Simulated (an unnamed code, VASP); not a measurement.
# NiS2 (1T-NiS2 5 layers, AA) in two plane-wave programs, part 2 of 2

Aim: how closely do two programs agree when they are given the same cell, functional and k mesh? Of the first pair: The structure shown is the start of the unnamed-code relaxation below; VASP solves that cell, so the two are compared at the walk's first step.

VASP 6.6.1 and the unnamed code.

So far: Set-up; the unnamed code: relaxation, PBE with D3(BJ).

## (3) VASP: single point, PBE with D3(BJ), start cell, pair 1

Level of this step: PBE with D3(BJ), no spin polarisation; plane waves and PAW (S, Ni) (VASP).

The same cell, functional, mesh and smearing now go to VASP, with its own data sets.

Lines of VASP's logs that name or quote its potential files are left out.

INCAR reads:

```
SYSTEM = NiS2
PREC = Accurate
ENCUT = 520
EDIFF = 1E-06
NELM = 120
ISMEAR = -1
SIGMA = 0.05
LREAL = .FALSE.
ALGO = Normal
GGA = PE
IVDW = 12
NBANDS = 70
LASPH = .TRUE.
LORBIT = 11
LWAVE = .FALSE.
LCHARG = .FALSE.
ISIF = 2
LDIPOL = .TRUE.
IDIPOL = 3
DIPOL = 0.5 0.5 0.5
LVHAR = .TRUE.
GGA_COMPAT = .FALSE.
NELMDL = -8
KPAR = 4
```

POSCAR reads:

```
NiS2
1.0
    3.3500000000      0.0000000000      0.0000000000
   -1.6750000000      2.9011850000      0.0000000000
    0.0000000000      0.0000000000     75.3870640000
S Ni
10 5
Direct
    0.6666666667      0.3333333333      0.3528456819
    0.3333333333      0.6666666667      0.3798717111
    0.6666666667      0.3333333333      0.4196663369
    0.3333333333      0.6666666667      0.4466923596
    0.6666666667      0.3333333333      0.4864869854
    0.3333333333      0.6666666667      0.5135130146
    0.6666666667      0.3333333333      0.5533076404
    0.3333333333      0.6666666667      0.5803336631
    0.6666666667      0.3333333333      0.6201282889
    0.3333333333      0.6666666667      0.6471543181
    0.0000000000      0.0000000000      0.3663586965
    0.0000000000      0.0000000000      0.4331793449
    0.0000000000      0.0000000000      0.5000000000
    0.0000000000      0.0000000000      0.5668206551
    0.0000000000      0.0000000000      0.6336413035
```

KPOINTS reads:

```
Automatic mesh
0
Gamma
12 12 1
0 0 0
```

Potentials, in the order of the species: S and Ni (PBE family, release 64).

The run is started by

```sh
mpirun -np 4 vasp_std
```

Numbers of over 12 decimals in the logs are rounded to 6 here.

Log:

```text
[banner, memory and clock lines left out]
running    4 mpi-ranks, on    1 nodes
 distrk:  each k-point on    1 cores,    4 groups
 distr:  one band on    1 cores,    1 groups

 POSCAR found type information on POSCAR S Ni
 POSCAR found :  2 types and      15 ions
 LDA part: xc-table for (Slater+PW92), standard interpolation
|                                                                             |
|           W    W    AA    RRRRR   N    N  II  N    N   GGGG   !!!           |
|           W    W   A  A   R    R  NN   N  II  NN   N  G    G  !!!           |
|           W    W  A    A  R    R  N N  N  II  N N  N  G       !!!           |
|           W WW W  AAAAAA  RRRRR   N  N N  II  N  N N  G  GGG   !            |
|           WW  WW  A    A  R   R   N   NN  II  N   NN  G    G                |
|           W    W  A    A  R    R  N    N  II  N    N   GGGG   !!!           |
|                                                                             |
|     One of the lattice vectors is very long (>50 A), but AMIN is rather     |
|     large. This can spoil convergence since charge sloshing might occur     |
|     along the long lattice vector. If problems with convergence are         |
|     observed, try to decrease AMIN to a smaller value (e.g. 0.01).          |
|     Note: This warning only applies if the self-consistency cycle is        |
|     used.                                                                   |
|                                                                             |

 POSCAR, INCAR and KPOINTS ok, starting setup
 FFT: planning ... GRIDC
 FFT: planning ... GRID_SOFT
 FFT: planning ... GRID
 WAVECAR not read
 entering main loop
       N       E                     dE             d eps       ncg     rms          rms(c)
DAV:   1     0.938376110033E+03    0.93838E+03   -0.42259E+04  2724   0.130E+03
DAV:   2     0.781809715746E+02   -0.86020E+03   -0.81941E+03  3252   0.306E+02
DAV:   3    -0.753267857862E+02   -0.15351E+03   -0.14714E+03  3224   0.141E+02
DAV:   4    -0.847795184380E+02   -0.94527E+01   -0.91484E+01  3100   0.377E+01
DAV:   5    -0.850972347438E+02   -0.31772E+00   -0.31704E+00  3504   0.723E+00
DAV:   6    -0.851062656943E+02   -0.90310E-02   -0.90248E-02  3330   0.111E+00
DAV:   7    -0.851066367371E+02   -0.37104E-03   -0.37098E-03  3772   0.231E-01
DAV:   8    -0.851066465493E+02   -0.98122E-05   -0.98105E-05  3346   0.313E-02    0.473E+01
DAV:   9    -0.122058645272E+03   -0.36952E+02   -0.29055E+02  3246   0.229E+02    0.866E+01
DAV:  10    -0.896332954848E+02    0.32425E+02   -0.50158E+01  3236   0.815E+01    0.477E+01
DAV:  11    -0.712079599567E+02    0.18425E+02   -0.72385E+01  3280   0.134E+02    0.205E+01
DAV:  12    -0.114539844871E+03   -0.43332E+02   -0.72295E+01  4372   0.828E+01    0.658E+01
DAV:  13    -0.711890578395E+02    0.43351E+02   -0.24637E+01  3930   0.554E+01    0.106E+01
DAV:  14    -0.726256579280E+02   -0.14366E+01   -0.10547E+01  3980   0.312E+01    0.147E+01
[...]
DAV:  30    -0.704808481932E+02    0.56534E-04   -0.58866E-05  3854   0.781E-02    0.177E-01
DAV:  31    -0.704806276165E+02    0.22058E-03   -0.30842E-04  4386   0.234E-01    0.134E-01
DAV:  32    -0.704805132069E+02    0.11441E-03   -0.10818E-04  3660   0.641E-02    0.948E-02
DAV:  33    -0.704804489164E+02    0.64291E-04   -0.72859E-05  3994   0.127E-01    0.832E-02
DAV:  34    -0.704804146893E+02    0.34227E-04   -0.12264E-04  4474   0.130E-01    0.493E-02
DAV:  35    -0.704804190468E+02   -0.43574E-05   -0.96239E-05  3512   0.410E-02    0.224E-02
DAV:  36    -0.704804172631E+02    0.17837E-05   -0.21467E-05  3812   0.419E-02    0.160E-02
DAV:  37    -0.704804172753E+02   -0.12260E-07   -0.23990E-06  2170   0.102E-02
   1 F= -.75412672E+02 E0= -.75391860E+02  d E =-.416246E-01
```

From OUTCAR (step 3):

```text
ion  position               nearest neighbor table
   1  0.667  0.333  0.353-  11 2.19  11 2.19  11 2.19
   2  0.333  0.667  0.380-  11 2.19  11 2.19  11 2.19
   3  0.667  0.333  0.420-  12 2.19  12 2.19  12 2.19
   4  0.333  0.667  0.447-  12 2.19  12 2.19  12 2.19
   5  0.667  0.333  0.486-  13 2.19  13 2.19  13 2.19
   6  0.333  0.667  0.514-  13 2.19  13 2.19  13 2.19
   7  0.667  0.333  0.553-  14 2.19  14 2.19  14 2.19
   8  0.333  0.667  0.580-  14 2.19  14 2.19  14 2.19
   9  0.667  0.333  0.620-  15 2.19  15 2.19  15 2.19
  10  0.333  0.667  0.647-  15 2.19  15 2.19  15 2.19
  11  0.000  0.000  0.366-   2 2.19   1 2.19   2 2.19   1 2.19   1 2.19   2 2.19
  12  0.000  0.000  0.433-   3 2.19   3 2.19   3 2.19   4 2.19   4 2.19   4 2.19
  13  0.000  0.000  0.500-   6 2.19   5 2.19   6 2.19   5 2.19   5 2.19   6 2.19
  14  0.000  0.000  0.567-   8 2.19   8 2.19   8 2.19   7 2.19   7 2.19   7 2.19
  15  0.000  0.000  0.634-  10 2.19   9 2.19  10 2.19   9 2.19   9 2.19  10 2.19

  LATTYP: Found a hexagonal cell.
 ALAT       =     3.3500000000
 C/A-ratio  =    22.5036011940

 Subroutine GETGRP returns: Found 12 space group operations
 (whereof 12 operations were pure point group operations)

The static configuration has the point symmetry D_3d.

 Found     19 irreducible k-points:

   k-points           NKPTS =     19   k-points in BZ     NKDIM =     19   number of bands    NBANDS=     70

   dimension x,y,z NGX =    28 NGY =   28 NGZ =  576
   dimension x,y,z NGXF=    56 NGYF=   56 NGZF= 1152

   ENCUT  =  520.0 eV  38.22 Ry    6.18 a.u.   6.23  6.23140.17*2*pi/ulx,y,z

   NELECT =     110.0000    total number of electrons

 k-points in reciprocal lattice and weights: Automatic mesh
   0.00000000  0.00000000  0.00000000       0.007
   0.08333333  0.00000000  0.00000000       0.042
   0.16666667  0.00000000  0.00000000       0.042
   0.25000000  0.00000000  0.00000000       0.042
   0.33333333  0.00000000  0.00000000       0.042
   0.41666667  0.00000000  0.00000000       0.042
   0.50000000  0.00000000  0.00000000       0.021
   0.08333333  0.08333333  0.00000000       0.042
   0.16666667  0.08333333  0.00000000       0.083
[...]
0.33333333  0.25000000  0.00000000       0.083
   0.33333333  0.33333333  0.00000000       0.014

 dipolmoment           0.000000      0.000000      0.000000 electrons x Angstroem

 average (electrostatic) potential at core
       1 -93.6876       2 -93.7698       3 -93.8180       4 -93.8306       5 -93.8308
       6 -93.8308       7 -93.8306       8 -93.8180       9 -93.7698      10 -93.6876
      11 -94.1498      12 -94.1851      13 -94.1803      14 -94.1851      15 -94.1498

 E-fermi :  -1.2532

 k-point     1 :       0.0000    0.0000    0.0000
  band No.  band energies     occupation
    ...
     51      -2.1264      2.00000
     52      -2.1264      2.00000
     53      -1.9390      2.00000
     54      -1.5672      1.99626
     55      -1.3209      1.58960
     56      -0.0854      0.00000
     57      -0.0854      0.00000
     58      -0.0408      0.00000
     59      -0.0408      0.00000
     60       0.0137      0.00000
    ...

 k-point     2 :       0.0833    0.0000    0.0000
  band No.  band energies     occupation
    ...
     51      -2.2398      2.00000
     52      -2.0692      2.00000
     53      -1.7615      1.99992
     54      -1.4391      1.95252
     55      -1.2178      0.65963
     56      -0.4156      0.00000
     57      -0.3527      0.00000
     58      -0.2761      0.00000
     59      -0.2146      0.00000
     60      -0.1935      0.00000
    ...

 k-point     3 :       0.1667    0.0000    0.0000
  band No.  band energies     occupation
    ...
     50      -2.5472      2.00000
     51      -2.3376      2.00000
     52      -1.9895      2.00000
     53      -1.6629      1.99945
     54      -1.3800      1.85320
     55      -1.1413      0.19254
     56      -0.9652      0.00627
     57      -0.8937      0.00151
     58      -0.8439      0.00056
     59      -0.8046      0.00025
    ...

 Edisp (eV)   -4.93225

  Total      13.01736    13.01736    15.15839    -0.00000    -0.00000    -0.00000
  in kB      28.46534    28.46534    33.14717    -0.00000    -0.00000    -0.00000
  external pressure =       30.03 kB  Pullay stress =        0.00 kB

  energy-cutoff  :      520.00
  volume of cell :      732.68
      direct lattice vectors                 reciprocal lattice vectors
     3.350000000  0.000000000  0.000000000     0.298507463  0.172343370  0.000000000
    -1.675000000  2.901185000  0.000000000     0.000000000  0.344686740  0.000000000
     0.000000000  0.000000000 75.387064000     0.000000000  0.000000000  0.013264875

 POSITION                                       TOTAL-FORCE (eV/Angst)
 -----------------------------------------------------------------------------------
      1.67500      0.96706     26.60000         0.000000     -0.000000     -1.905345
     -0.00000      1.93412     28.63741        -0.000000      0.000000      1.889092
      1.67500      0.96706     31.63741        -0.000000      0.000000     -1.912980
     -0.00000      1.93412     33.67483         0.000000     -0.000000      1.923871
      1.67500      0.96706     36.67483         0.000000      0.000000     -1.936017
     -0.00000      1.93412     38.71224         0.000000     -0.000000      1.936017
      1.67500      0.96706     41.71224        -0.000000     -0.000000     -1.923871
     -0.00000      1.93412     43.74965         0.000000     -0.000000      1.912980
      1.67500      0.96706     46.74965         0.000000      0.000000     -1.889092
     -0.00000      1.93412     48.78706        -0.000000     -0.000000      1.905345
      0.00000      0.00000     27.61871         0.000000     -0.000000      0.207041
      0.00000      0.00000     32.65612        -0.000000     -0.000000      0.017565
      0.00000      0.00000     37.69353        -0.000000     -0.000000     -0.000000
      0.00000      0.00000     42.73095        -0.000000     -0.000000     -0.017565
      0.00000      0.00000     47.76836        -0.000000     -0.000000     -0.207041
 -----------------------------------------------------------------------------------
    total drift:                                0.000000      0.000000      0.000000

  FREE ENERGIE OF THE ION-ELECTRON SYSTEM (eV)
  ---------------------------------------------------
  free  energy   TOTEN  =       -75.4126721700 eV

  energy  without entropy=      -75.3710475832  energy(sigma->0) =      -75.39185988

 vacuum level on the upper side and lower side of the slab         3.943         3.943

 total charge
# of ion       s       p       d       tot
------------------------------------------
    1        1.371   2.297   0.000   3.669
    2        1.374   2.290   0.000   3.664
    3        1.375   2.288   0.000   3.663
    4        1.376   2.287   0.000   3.663
    5        1.375   2.287   0.000   3.662
    6        1.375   2.287   0.000   3.662
    7        1.376   2.287   0.000   3.663
    8        1.375   2.288   0.000   3.663
    9        1.374   2.290   0.000   3.664
   10        1.371   2.297   0.000   3.669
   11        0.532   0.802   8.378   9.712
   12        0.532   0.801   8.384   9.716
   13        0.532   0.800   8.384   9.716
   14        0.532   0.801   8.384   9.716
   15        0.532   0.802   8.378   9.712
--------------------------------------------------
tot         16.403  26.905  41.907  85.215

[... 3 further parts left out ...]
```

This run has no spin polarisation, so a moment on Ni, if there is one, isn't seen.

## (4) Side by side

Known differences besides the potentials themselves: the unnamed code cuts the interaction across the vacuum, VASP repeats the sheet with a dipole correction (LDIPOL); the data sets hold 150 valence electrons in the unnamed code (on its default PAW (the set named soft_2) files) and 110 in VASP; the cutoff is 420 eV in the unnamed code and 520 eV in VASP. Total energies have different zeros and are not compared.

Forces on 9 of the 15 atoms, those with the largest forces and the largest differences (eV/Å; atoms numbered as in POSCAR):

```tsv
atom	unnamed code x, y, z	VASP x, y, z
S1	0.000, 0.000, -1.949	0.000, 0.000, -1.905
S3	0.000, 0.000, -1.950	0.000, 0.000, -1.913
S4	0.000, 0.000, 1.959	0.000, 0.000, 1.924
S5	0.000, 0.000, -1.971	0.000, 0.000, -1.936
S6	0.000, 0.000, 1.971	0.000, 0.000, 1.936
S7	0.000, 0.000, -1.959	0.000, 0.000, -1.924
S8	0.000, 0.000, 1.950	0.000, 0.000, 1.913
S9	0.000, 0.000, -1.928	0.000, 0.000, -1.889
S10	0.000, 0.000, 1.949	0.000, 0.000, 1.905
```

The forces differ by 18 meV/Å r.m.s., which is 2.0 % of the r.m.s. force of 0.903 eV/Å (both taken over all components). Where the cell holds vacuum, a pressure given here is an average over it and none of the material.

## (5) the unnamed code: relaxation, PBE with D3(BJ)

This run makes the geometry at which the two programs are then compared.

The structure compared here is the end of the unnamed-code relaxation.

This is the run of step 2 again, met here at its other cell.

## (6) VASP: single point, PBE with D3(BJ), relaxed cell, pair 2

The same cell, functional, mesh and smearing now go to VASP, with its own data sets.

INCAR is that of step 3.

POSCAR reads:

```
NiS2
1.0
    3.3584910107      0.0000000000      0.0000000000
   -1.6792455054      2.9085385337      0.0000000000
    0.0000000000      0.0000000000     75.3870636915
S Ni
10 5
Direct
    0.6666666667      0.3333333333      0.3663691467
    0.3333333333      0.6666666667      0.3970380480
    0.6666666667      0.3333333333      0.4256932231
    0.3333333333      0.6666666667      0.4563175321
    0.6666666667      0.3333333333      0.4846645900
    0.3333333333      0.6666666667      0.5153354100
    0.6666666667      0.3333333333      0.5436824679
    0.3333333333      0.6666666667      0.5743067769
    0.6666666667      0.3333333333      0.6029619520
    0.3333333333      0.6666666667      0.6336308533
    0.0000000000      0.0000000000      0.3819182156
    0.0000000000      0.0000000000      0.4409523981
    0.0000000000      0.0000000000      0.5000000000
    0.0000000000      0.0000000000      0.5590476019
    0.0000000000      0.0000000000      0.6180817844
```

KPOINTS is that of step 3.

The run is started by

```sh
mpirun -np 4 vasp_std
```

Log:

```text
[banner, memory and clock lines left out]
running    4 mpi-ranks, on    1 nodes
[...]
LDA part: xc-table for (Slater+PW92), standard interpolation
 [... a notice as in an earlier step ...]

 POSCAR, INCAR and KPOINTS ok, starting setup
[...]
entering main loop
       N       E                     dE             d eps       ncg     rms          rms(c)
DAV:   1     0.926257237264E+03    0.92626E+03   -0.42154E+04  2692   0.130E+03
DAV:   2     0.762152092086E+02   -0.85004E+03   -0.80116E+03  3300   0.301E+02
DAV:   3    -0.760617203024E+02   -0.15228E+03   -0.14602E+03  3322   0.139E+02
DAV:   4    -0.853534711332E+02   -0.92918E+01   -0.88812E+01  3164   0.366E+01
[...]
DAV:  45    -0.716216203052E+02    0.16872E-04   -0.43255E-05  3904   0.597E-02    0.567E-02
DAV:  46    -0.716216113601E+02    0.89451E-05   -0.88295E-06  3742   0.295E-02    0.513E-02
DAV:  47    -0.716216112425E+02    0.11751E-06   -0.31791E-06  2320   0.105E-02
   1 F= -.77125249E+02 E0= -.77095206E+02  d E =-.600859E-01
```

Parts of OUTCAR (step 6):

```text
 Edisp (eV)   -5.50364

  Total       0.04134     0.04134     0.05622    -0.00000     0.00000    -0.00000
  in kB       0.08994     0.08994     0.12233    -0.00000     0.00000    -0.00000
  external pressure =        0.10 kB  Pullay stress =        0.00 kB

 POSITION                                       TOTAL-FORCE (eV/Angst)
 -----------------------------------------------------------------------------------
      1.67925      0.96951     27.61949         0.000000      0.000000      0.020015
     -0.00000      1.93903     29.93153         0.000000      0.000000     -0.002572
      1.67925      0.96951     32.09176         0.000000      0.000000      0.001936
     -0.00000      1.93903     34.40044         0.000000      0.000000      0.001354
      1.67925      0.96951     36.53744        -0.000000     -0.000000     -0.001070
     -0.00000      1.93903     38.84962         0.000000      0.000000      0.001070
      1.67925      0.96951     40.98662        -0.000000     -0.000000     -0.001354
     -0.00000      1.93903     43.29530         0.000000     -0.000000     -0.001936
      1.67925      0.96951     45.45553        -0.000000     -0.000000      0.002572
     -0.00000      1.93903     47.76757         0.000000      0.000000     -0.020015
      0.00000      0.00000     28.79169        -0.000000      0.000000     -0.011852
      0.00000      0.00000     33.24211        -0.000000     -0.000000      0.001638
      0.00000      0.00000     37.69353         0.000000      0.000000     -0.000000
      0.00000      0.00000     42.14496         0.000000      0.000000     -0.001638
      0.00000      0.00000     46.59537         0.000000      0.000000      0.011852
 -----------------------------------------------------------------------------------
    total drift:                               -0.000000     -0.000000      0.000000

  FREE ENERGIE OF THE ION-ELECTRON SYSTEM (eV)
  ---------------------------------------------------
  free  energy   TOTEN  =       -77.1252489142 eV

  energy  without entropy=      -77.0651629928  energy(sigma->0) =      -77.09520595

[... 1 part as in an earlier step ...]

[... 2 further parts left out ...]
[key lines of the parts left out:]
E-fermi :  -1.5986
```

## (7) Comparison

What differs besides the data sets and the points named for the pairs above, as far as they apply: the data sets hold 150 valence electrons in the unnamed code (on its default PAW (the set named soft_2) files) and 110 in VASP. Total energies have different zeros and are not compared.

The largest component of a force difference here is 20 meV/Å. VASP's last cycles still show a density residual of 5e-03, so its state may not be settled. Where the cell holds vacuum, a pressure given here is an average over it and none of the material.

## (8) What came out

```
r.m.s. force difference (single point, PBE with D3(BJ), start cell, pair 1)   : 2.0 % of the r.m.s. force
r.m.s. force difference (single point, PBE with D3(BJ), relaxed cell, pair 2) : 5.0 meV/Å
```

**Reading.** The r.m.s. force difference is 2.0 % of the r.m.s. force (single point, PBE with D3(BJ), start cell, pair 1), within the 3 % picked in this series as the mark of a large difference. The data sets hold unlike numbers of valence electrons (150 in the unnamed code and 110 in VASP), so part of the differences may come from the potentials. Such differences can come from data sets, numerical settings and the points named under the comparisons, not from the functional's error against experiment.

[Lines on the potential files, build, host, timing and source positions are cut from VASP's logs without a mark.]

[Logs are printed without paths, hosts, clocks, repeated set-up lines and the standing remarks that a program may print on its own settings, such as how far it seeks lower states.]

[Hosts, paths, dates, database ids (printed as entryN), source tags and the programs' standing remarks are cut or masked in the printed files.]

[VASP runs that did not converge can be left out without a line of their own.]
